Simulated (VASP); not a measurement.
Here is the system:

```yaml
crystal:
  lattice:
    - [3.32317, 0.00000, 0.00000]
    - [-1.66159, 2.87795, 0.00000]
    - [0.00000, 0.00000, 19.24945]
  atoms:
    - { symbol: Mo, position: [0.66667, 0.33333, 0.50000] }
    - { symbol: Se, position: [0.33333, 0.66667, 0.41323] }
    - { symbol: Se, position: [0.33333, 0.66667, 0.58677] }
```

Method: PBE GGA, VASP's PBE PAW potentials (set 64) (plane waves; VASP). Numerical set-up: 400 eV cut-off, 7×7×1 Γ-centred mesh, Gaussian smearing of 0.050 eV, potentials Mo_sv Se.

The cell holds a wide vacuum, so values per volume refer to the whole cell.

Q: What does the run give for the energy per atom (σ→0)?

A: 
```
Item                           Result
---------------------  --------------
energy per atom (σ→0)  -6.662 eV/atom
```

The absolute energy has meaning only against runs of the same code, potentials and settings.

The cell is a sheet with vacuum, built from a generated structure.
